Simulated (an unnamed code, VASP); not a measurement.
## PdS2 in two plane-wave programs

One calculation is typed for both programs; each brings its own data sets. How far apart do they land? The cell is taken from a series of runs on this material, whose earlier steps may have relaxed, scaled, displaced or heated it; both programs get it as it stands.

Program: the unnamed code. Level of theory: plane waves, with VASP 6.6.1 beside it; PBEsol. Results are calculated unless marked as measured.

### Step 1. The structure

The cell holds 3 atoms: 1 Pd and 2 S. Its edges and angles: a = 3.828 Å, b = 3.828 Å, c = 30.000 Å, α = 90.0°, β = 90.0°, γ = 120.0°. Vacuum lies along c.

### Step 2. VASP: zone-centre phonons, PBEsol

Second derivatives magnify differences that forces hide, and they need a tight electronic threshold.

Lines of VASP's logs that name or quote its potential files are left out.

INCAR

```
SYSTEM = PdS2
PREC = Accurate
ENCUT = 500
EDIFF = 1E-08
NELM = 200
ISMEAR = 0
SIGMA = 0.05
LREAL = .FALSE.
ALGO = Normal
GGA = PS
NBANDS = 18
ISPIN = 2
MAGMOM = 0 0 0
LASPH = .TRUE.
LMAXMIX = 4
LORBIT = 11
LWAVE = .FALSE.
LCHARG = .FALSE.
ISIF = 2
IBRION = 8
GGA_COMPAT = .FALSE.
NELMDL = -8
KPAR = 2
```

POSCAR

```
PdS2
1.0
    3.8276359963      0.0000000000      0.0000000000
   -1.9138179982      3.3148300093      0.0000000000
    0.0000000000      0.0000000000     30.0000000000
Pd S
1 2
Direct
    0.3333333333      0.6666666667      0.3333333333
    0.6666666666      0.3333333334      0.3679734374
    0.6666666666      0.3333333334      0.2986932291
```

KPOINTS

```
Automatic mesh
0
Gamma
12 12 1
0 0 0
```

The projector-augmented-wave data sets are Pd and S (PBE family, release 64).

Started as:

```sh
> mpirun -np 2 vasp_std
```

Numbers of over 12 decimals in the logs are rounded to 6 here.

The log of the run:

```text
[banner, memory and clock lines left out]
running    2 mpi-ranks, on    1 nodes
 distrk:  each k-point on    1 cores,    2 groups
 distr:  one band on    1 cores,    1 groups

 POSCAR found type information on POSCAR PdS
 POSCAR found :  2 types and       3 ions
|                                                                             |
|               ----> ADVICE to this user running VASP <----                  |
|                                                                             |
|     You enforced a specific xc type in the INCAR file but a different       |
|     [... a line on the potential file left out ...]
|     I HOPE YOU KNOW WHAT YOU ARE DOING!                                     |
|                                                                             |

 LDA part: xc-table for (Slater+PW92), standard interpolation
 POSCAR, INCAR and KPOINTS ok, starting setup
 FFT: planning ... GRIDC
 FFT: planning ... GRID_SOFT
 FFT: planning ... GRID
 WAVECAR not read
 entering main loop
       N       E                     dE             d eps       ncg     rms          rms(c)
DAV:   1     0.172330072426E+03    0.17233E+03   -0.65891E+03  1368   0.816E+02
DAV:   2     0.622699433500E+01   -0.16610E+03   -0.15572E+03  2112   0.160E+02
DAV:   3    -0.144454675916E+02   -0.20672E+02   -0.20429E+02  1756   0.688E+01
DAV:   4    -0.148916881246E+02   -0.44622E+00   -0.44356E+00  1796   0.122E+01
DAV:   5    -0.149029152164E+02   -0.11227E-01   -0.11221E-01  2034   0.187E+00
DAV:   6    -0.149032471268E+02   -0.33191E-03   -0.33190E-03  2046   0.294E-01
DAV:   7    -0.149032555251E+02   -0.83983E-05   -0.83978E-05  2120   0.366E-02
DAV:   8    -0.149032558922E+02   -0.36707E-06   -0.36704E-06  2066   0.579E-03    0.170E+01
DAV:   9    -0.146938198773E+02    0.20944E+00   -0.15080E+00  1692   0.111E+01    0.106E+01
DAV:  10    -0.148170653365E+02   -0.12325E+00   -0.21030E+00  1828   0.140E+01    0.354E+00
DAV:  11    -0.145731824052E+02    0.24388E+00   -0.10936E+00  1628   0.899E+00    0.329E-01
DAV:  12    -0.145749477354E+02   -0.17653E-02   -0.38630E-02  1898   0.113E+00    0.253E-01
DAV:  13    -0.145736344132E+02    0.13133E-02   -0.35432E-03  1880   0.508E-01    0.150E-01
DAV:  14    -0.145732720023E+02    0.36241E-03   -0.13221E-03  1782   0.359E-01    0.569E-02
[...]
DAV:  26    -0.145744768549E+02   -0.62207E-05   -0.13632E-07  1602   0.123E-03    0.208E-04
DAV:  27    -0.145744798008E+02   -0.29459E-05   -0.64486E-08  1672   0.787E-04    0.172E-04
DAV:  28    -0.145744813023E+02   -0.15015E-05   -0.14505E-08  1452   0.402E-04    0.374E-04
DAV:  29    -0.145744825279E+02   -0.12256E-05   -0.10004E-08  1320   0.326E-04    0.664E-05
DAV:  30    -0.145744827398E+02   -0.21186E-06   -0.62211E-10  1420   0.128E-04    0.833E-05
DAV:  31    -0.145744829408E+02   -0.20103E-06   -0.21066E-10  1324   0.855E-05    0.300E-05
DAV:  32    -0.145744830131E+02   -0.72299E-07    0.31298E-11  1220   0.578E-05    0.200E-05
DAV:  33    -0.145744830215E+02   -0.83853E-08    0.29757E-10  1644   0.207E-05
   1 F= -.14574483E+02 E0= -.14573862E+02  d E =-.124203E-02  mag=     0.0000
 Linear response reoptimize wavefunctions to high precision
DAV:   1    -0.145744830371E+02   -0.15598E-07    0.28048E-10  1374   0.242E-05
DAV:   2    -0.145744830371E+02   -0.25466E-10    0.31486E-10  1396   0.689E-06
 Linear response DOF=           4
 Linear response progress:
  Degree of freedom:   1/  4
       N       E                     dE             d eps       ncg     rms          rms(c)
RMM:   1    -0.266321922277E+00   -0.26632E+00   -0.29658E-01 10002   0.314E+00
RMM:   2    -0.259900239061E+00    0.64217E-02   -0.98426E-03  8409   0.546E-01    0.238E-01
RMM:   3    -0.260274760356E+00   -0.37452E-03   -0.28777E-04  8217   0.103E-01    0.140E-01
RMM:   4    -0.261234080072E+00   -0.95932E-03   -0.25209E-04  9058   0.923E-02    0.280E-02
RMM:   5    -0.261198229341E+00    0.35851E-04   -0.10075E-05  9192   0.199E-02    0.117E-02
RMM:   6    -0.261193420490E+00    0.48089E-05   -0.12846E-06  9617   0.636E-03    0.184E-03
RMM:   7    -0.261184655519E+00    0.87650E-05   -0.42560E-07  9629   0.216E-03    0.869E-04
RMM:   8    -0.261180805910E+00    0.38496E-05   -0.90546E-07 10053   0.728E-04    0.190E-04
RMM:   9    -0.261180867883E+00   -0.61973E-07   -0.97523E-07 10098   0.368E-04    0.982E-05
RMM:  10    -0.261180875477E+00   -0.75941E-08   -0.36452E-07 10133   0.263E-04    0.427E-05
RMM:  11    -0.261180834405E+00    0.41072E-07   -0.34482E-07 10221   0.198E-04    0.178E-05
RMM:  12    -0.261180910736E+00   -0.76331E-07   -0.22201E-07 10014   0.188E-04    0.911E-06
RMM:  13    -0.261180967982E+00   -0.57247E-07   -0.23524E-07 10307   0.176E-04    0.401E-06
RMM:  14    -0.261180979875E+00   -0.11893E-07   -0.22086E-07 10414   0.170E-04    0.291E-06
RMM:  15    -0.261180985405E+00   -0.55301E-08   -0.22230E-07 10150   0.169E-04    0.139E-06
RMM:  16    -0.261180989119E+00   -0.37137E-08   -0.20726E-07 10381   0.168E-04    0.454E-07
RMM:  17    -0.261180988064E+00    0.10551E-08   -0.20091E-07  9804   0.168E-04    0.293E-07
RMM:  18    -0.261180987320E+00    0.74384E-09   -0.20705E-07  9733   0.168E-04    0.240E-07
RMM:  19    -0.261180986209E+00    0.11113E-08   -0.20002E-07  9898   0.168E-04    0.785E-08
 first order change of Fermi-energy  -0.57436E-04
 force on displaced ion       1 direction 1 :   3.891  -0.005   0.000
 Linear response progress:
  Degree of freedom:   2/  4
       N       E                     dE             d eps       ncg     rms          rms(c)
RMM:   1    -0.280004429776E+00   -0.28000E+00   -0.26419E-01  2575   0.300E+00
RMM:   2    -0.275338505337E+00    0.46659E-02   -0.75317E-03  2272   0.510E-01    0.226E-01
RMM:   3    -0.275461588786E+00   -0.12308E-03   -0.97718E-04  2504   0.146E-01    0.126E-01
RMM:   4    -0.275418655231E+00    0.42934E-04   -0.28304E-04  2448   0.721E-02    0.807E-02
RMM:   5    -0.275750474684E+00   -0.33182E-03   -0.90664E-05  2454   0.559E-02    0.818E-03
RMM:   6    -0.275752951606E+00   -0.24769E-05   -0.19971E-06  2486   0.839E-03    0.521E-03
RMM:   7    -0.275739613771E+00    0.13338E-04   -0.15967E-06  2460   0.591E-03    0.142E-03
RMM:   8    -0.275743191322E+00   -0.35776E-05   -0.37245E-07  2435   0.211E-03    0.959E-04
RMM:   9    -0.275741993112E+00    0.11982E-05   -0.28477E-07  2523   0.927E-04    0.233E-04
RMM:  10    -0.275742359995E+00   -0.36688E-06   -0.27397E-07  2547   0.333E-04    0.139E-04
RMM:  11    -0.275742753316E+00   -0.39332E-06   -0.29459E-07  2559   0.320E-04    0.778E-05
RMM:  12    -0.275743021591E+00   -0.26828E-06   -0.31131E-07  2668   0.357E-04    0.418E-05
RMM:  13    -0.275743192285E+00   -0.17069E-06   -0.35966E-07  2711   0.330E-04    0.220E-05
RMM:  14    -0.275743242540E+00   -0.50255E-07   -0.32404E-07  2737   0.222E-04    0.137E-05
[...]
RMM:  19    -0.275743237287E+00   -0.10606E-08   -0.35527E-07  2716   0.153E-04    0.197E-06
RMM:  20    -0.275743239383E+00   -0.20955E-08   -0.35379E-07  2698   0.150E-04    0.149E-06
RMM:  21    -0.275743240462E+00   -0.10798E-08   -0.35189E-07  2688   0.148E-04    0.664E-07
RMM:  22    -0.275743240951E+00   -0.48898E-09   -0.34162E-07  2656   0.145E-04    0.417E-07
RMM:  23    -0.275743241871E+00   -0.91920E-09   -0.34440E-07  2661   0.145E-04    0.229E-07
RMM:  24    -0.275743242008E+00   -0.13713E-09   -0.34323E-07  2586   0.145E-04    0.182E-07
RMM:  25    -0.275743241775E+00    0.23320E-09   -0.34409E-07  2492   0.145E-04    0.178E-07
RMM:  26    -0.275743241409E+00    0.36593E-09   -0.34089E-07  2485   0.145E-04    0.454E-08
 first order change of Fermi-energy   0.84827E-03
 force on displaced ion       1 direction 3 :   0.000   0.000  -0.682
 Linear response progress:
  Degree of freedom:   3/  4
       N       E                     dE             d eps       ncg     rms          rms(c)
RMM:   1    -0.106678536860E+00   -0.10668E+00   -0.21858E-02 13300   0.190E+00
RMM:   2    -0.100186704896E+00    0.64918E-02   -0.57046E-03  9123   0.411E-01    0.152E-01
RMM:   3    -0.100152272450E+00    0.34432E-04   -0.26396E-04  8748   0.921E-02    0.812E-02
RMM:   4    -0.100260045863E+00   -0.10777E-03   -0.59555E-05  9308   0.462E-02    0.171E-02
RMM:   5    -0.100287117174E+00   -0.27071E-04   -0.17776E-06  9842   0.108E-02    0.547E-03
RMM:   6    -0.100286092749E+00    0.10244E-05   -0.70531E-07  9990   0.355E-03    0.116E-03
RMM:   7    -0.100286463204E+00   -0.37045E-06    0.10649E-06 10190   0.101E-03    0.703E-04
RMM:   8    -0.100286684269E+00   -0.22107E-06   -0.20711E-07 10001   0.573E-04    0.202E-04
RMM:   9    -0.100286500478E+00    0.18379E-06    0.75722E-08 10119   0.287E-04    0.654E-05
RMM:  10    -0.100286437355E+00    0.63123E-07   -0.21746E-07 10167   0.188E-04    0.246E-05
RMM:  11    -0.100286444842E+00   -0.74874E-08   -0.64324E-08 10399   0.145E-04    0.123E-05
 first order change of Fermi-energy  -0.13959E-04
 force on displaced ion       2 direction 1 :  -0.823  -0.002  -0.003
 Linear response progress:
  Degree of freedom:   4/  4
       N       E                     dE             d eps       ncg     rms          rms(c)
RMM:   1    -0.136840361286E+00   -0.13684E+00   -0.17586E-03  3231   0.182E+00
RMM:   2    -0.134430652761E+00    0.24097E-02   -0.31998E-03  2343   0.327E-01    0.489E-01
RMM:   3    -0.134484576891E+00   -0.53924E-04   -0.87181E-04  2523   0.149E-01    0.278E-01
RMM:   4    -0.134759216095E+00   -0.27464E-03   -0.10200E-03  2597   0.145E-01    0.138E-01
RMM:   5    -0.134561150960E+00    0.19807E-03   -0.37658E-04  2562   0.920E-02    0.133E-02
RMM:   6    -0.134496558018E+00    0.64593E-04   -0.16026E-05  2531   0.186E-02    0.446E-03
RMM:   7    -0.134497088730E+00   -0.53071E-06   -0.49053E-07  2561   0.457E-03    0.256E-03
RMM:   8    -0.134502674505E+00   -0.55858E-05   -0.90855E-08  2495   0.160E-03    0.131E-03
RMM:   9    -0.134505086494E+00   -0.24120E-05   -0.50842E-08  2534   0.133E-03    0.336E-04
RMM:  10    -0.134505610019E+00   -0.52352E-06   -0.15703E-08  2589   0.374E-04    0.143E-04
RMM:  11    -0.134506944096E+00   -0.13341E-05   -0.29046E-08  2567   0.370E-04    0.828E-05
RMM:  12    -0.134508733273E+00   -0.17892E-05   -0.14389E-07  2683   0.355E-04    0.613E-05
RMM:  13    -0.134509606807E+00   -0.87353E-06   -0.23113E-07  2714   0.261E-04    0.417E-05
RMM:  14    -0.134509978490E+00   -0.37168E-06   -0.26743E-08  2738   0.226E-04    0.217E-05
[...]
RMM:  30    -0.134510271909E+00    0.30980E-11    0.23696E-07  2664   0.779E-05    0.153E-07
RMM:  31    -0.134510271871E+00    0.38654E-10    0.23515E-07  2695   0.779E-05    0.195E-07
RMM:  32    -0.134510271970E+00   -0.99350E-10    0.23394E-07  2738   0.779E-05    0.237E-07
RMM:  33    -0.134510272080E+00   -0.11002E-09    0.23617E-07  2772   0.779E-05    0.255E-07
RMM:  34    -0.134510271942E+00    0.13752E-09    0.23375E-07  2781   0.779E-05    0.342E-07
RMM:  35    -0.134510271943E+00   -0.81711E-12    0.23506E-07  2802   0.779E-05    0.333E-07
RMM:  36    -0.134510271887E+00    0.55787E-10    0.23391E-07  2809   0.779E-05    0.389E-07
RMM:  37    -0.134510271922E+00   -0.34468E-10    0.23512E-07  2797   0.779E-05    0.385E-07
 first order change of Fermi-energy  -0.10573E+01
 force on displaced ion       2 direction 3 :   0.000   0.000 -13.516
 Linear response finished
```

From OUTCAR (step 2):

```text
ion  position               nearest neighbor table
   1  0.333  0.667  0.333-   2 2.44   2 2.44   2 2.44   3 2.44   3 2.44   3 2.44
   2  0.667  0.333  0.368-   3 2.08   1 2.44   1 2.44   1 2.44
   3  0.667  0.333  0.299-   2 2.08   1 2.44   1 2.44   1 2.44

  LATTYP: Found a hexagonal cell.
 ALAT       =     3.8276359963
 C/A-ratio  =     7.8377358842

 Subroutine GETGRP returns: Found 12 space group operations
 (whereof  6 operations were pure point group operations)

The static configuration has the point symmetry C_3v.
 The point group associated with its full space group is D_3h.

 Found     19 irreducible k-points:

   k-points           NKPTS =     19   k-points in BZ     NKDIM =     19   number of bands    NBANDS=     18

   dimension x,y,z NGX =    28 NGY =   28 NGZ =  224
   dimension x,y,z NGXF=    56 NGYF=   56 NGZF=  448

   ENCUT  =  500.0 eV  36.75 Ry    6.06 a.u.   6.98  6.98 54.70*2*pi/ulx,y,z

   NELECT =      22.0000    total number of electrons

 k-points in reciprocal lattice and weights: Automatic mesh
   0.00000000  0.00000000  0.00000000       0.007
   0.08333333  0.00000000  0.00000000       0.042
   0.16666667  0.00000000  0.00000000       0.042
   0.25000000  0.00000000  0.00000000       0.042
   0.33333333 -0.00000000  0.00000000       0.042
   0.41666667  0.00000000  0.00000000       0.042
   0.50000000  0.00000000  0.00000000       0.021
   0.08333333  0.08333333  0.00000000       0.042
   0.16666667  0.08333333  0.00000000       0.083
[...]
0.33333333  0.25000000  0.00000000       0.083
   0.33333333  0.33333333  0.00000000       0.014

 average (electrostatic) potential at core
       1 -83.4466       2 -95.7505       3 -95.7505

  Total       -0.0281538     -0.0281538     -0.2034572      0.0000000      0.0000000      0.0000000
  in kB       -0.1185042     -0.1185042     -0.8563879      0.0000000      0.0000000      0.0000000
  external PRESSURE =      -0.3644655 kB  Pullay stress =       0.0000000 kB

  energy-cutoff  :      500.00
  volume of cell :      380.64
      direct lattice vectors                 reciprocal lattice vectors
     3.827635996  0.000000000  0.000000000     0.261257863  0.150837297  0.000000000
    -1.913817998  3.314830009  0.000000000     0.000000000  0.301674595  0.000000000
     0.000000000  0.000000000 30.000000000     0.000000000  0.000000000  0.033333333

 POSITION                                       TOTAL-FORCE (eV/Angst)
 -----------------------------------------------------------------------------------
     -0.00000      2.20989     10.00000         0.000000     -0.000000      0.000000
      1.91382      1.10494     11.03920        -0.000000      0.000000     -0.086290
      1.91382      1.10494      8.96080        -0.000000      0.000000      0.086290
 -----------------------------------------------------------------------------------
    total drift:                                0.000000     -0.000000     -0.000036

 Eigenvectors and eigenvalues of the dynamical matrix
 ----------------------------------------------------

   1 f  =   14.267757 THz    89.646962 2PiTHz  475.921148 cm-1    59.006675 meV
             X         Y         Z           dx          dy          dz
     -0.000000  2.209887 10.000000    -0.000000   -0.000000   -0.000000
      1.913818  1.104943 11.039203     0.000000    0.000000   -0.707107
      1.913818  1.104943  8.960797    -0.000000   -0.000000    0.707107

   2 f  =    5.250078 THz    32.987213 2PiTHz  175.123753 cm-1    21.712568 meV
             X         Y         Z           dx          dy          dz
     -0.000000  2.209887 10.000000    -0.000000   -0.000000    0.000000
      1.913818  1.104943 11.039203    -0.229090    0.668968   -0.000000
      1.913818  1.104943  8.960797     0.229090   -0.668968   -0.000000

   3 f  =    5.250078 THz    32.987213 2PiTHz  175.123753 cm-1    21.712568 meV
             X         Y         Z           dx          dy          dz
     -0.000000  2.209887 10.000000     0.000000   -0.000000    0.000000
      1.913818  1.104943 11.039203     0.668968    0.229090   -0.000000
      1.913818  1.104943  8.960797    -0.668968   -0.229090   -0.000000

   4 f  =    2.008262 THz    12.618283 2PiTHz   66.988416 cm-1     8.305501 meV
             X         Y         Z           dx          dy          dz
     -0.000000  2.209887 10.000000     0.000000    0.000000   -0.623117
      1.913818  1.104943 11.039203     0.000000    0.000000    0.553048
      1.913818  1.104943  8.960797     0.000000    0.000000    0.553048

   5 f  =    0.014465 THz     0.090883 2PiTHz    0.482485 cm-1     0.059821 meV
             X         Y         Z           dx          dy          dz
     -0.000000  2.209887 10.000000     0.396555   -0.685258   -0.000000
      1.913818  1.104943 11.039203     0.216353   -0.373863   -0.000000
      1.913818  1.104943  8.960797     0.216353   -0.373863   -0.000000

   6 f  =    0.014465 THz     0.090883 2PiTHz    0.482485 cm-1     0.059821 meV
             X         Y         Z           dx          dy          dz
     -0.000000  2.209887 10.000000    -0.685258   -0.396555   -0.000000
      1.913818  1.104943 11.039203    -0.373863   -0.216353   -0.000000
      1.913818  1.104943  8.960797    -0.373863   -0.216353   -0.000000

   7 f/i=    0.025315 THz     0.159056 2PiTHz    0.844405 cm-1     0.104693 meV
             X         Y         Z           dx          dy          dz
     -0.000000  2.209887 10.000000    -0.000000    0.000000   -0.782128
      1.913818  1.104943 11.039203    -0.000000    0.000000   -0.440610
      1.913818  1.104943  8.960797    -0.000000    0.000000   -0.440610

   8 f/i=    4.893716 THz    30.748122 2PiTHz  163.236782 cm-1    20.238772 meV
             X         Y         Z           dx          dy          dz
     -0.000000  2.209887 10.000000    -0.577923   -0.197914    0.000000
      1.913818  1.104943 11.039203     0.529641    0.181379   -0.000000
      1.913818  1.104943  8.960797     0.529641    0.181379   -0.000000

   9 f/i=    4.893716 THz    30.748122 2PiTHz  163.236782 cm-1    20.238772 meV
             X         Y         Z           dx          dy          dz
     -0.000000  2.209887 10.000000     0.197914   -0.577923   -0.000000
      1.913818  1.104943 11.039203    -0.181379    0.529641   -0.000000
      1.913818  1.104943  8.960797    -0.181379    0.529641   -0.000000

 ELASTIC MODULI CONTR FROM IONIC RELAXATION (kBar)
 Direction    XX          YY          ZZ          XY          YZ          ZX
 --------------------------------------------------------------------------------
 XX         -31.4911    -31.4911    -87.7267      0.0000      0.0000      0.0000
 YY         -31.4911    -31.4911    -87.7267      0.0000     -0.0000     -0.0000
 ZZ         -87.7267    -87.7267   -244.3852      0.0000      0.0000      0.0000
 XY           0.0000      0.0000      0.0000      0.0000      0.0000      0.0000
 YZ           0.0000     -0.0000      0.0000      0.0000    -37.3287      0.0000
 ZX           0.0000     -0.0000      0.0000     -0.0000      0.0000    -27.7231
 --------------------------------------------------------------------------------

 magnetization (x)
# of ion       s       p       d       tot
------------------------------------------
    1       -0.000   0.000  -0.000  -0.000
    2       -0.000   0.000   0.000   0.000
    3       -0.000   0.000   0.000   0.000
--------------------------------------------------
tot         -0.000   0.000  -0.000  -0.000
```

(Part 1 of 2 ends here.)

[Lines on the potential files, build, host, timing and source positions are cut from VASP's logs without a mark.]

[Logs are printed without paths, hosts, clocks, repeated set-up lines and the standing remarks that a program may print on its own settings, such as how far it seeks lower states.]

[Hosts, paths, dates, database ids (printed as entryN), source tags and the programs' standing remarks are cut or masked in the printed files.]

[VASP runs that did not converge can be left out without a line of their own.]
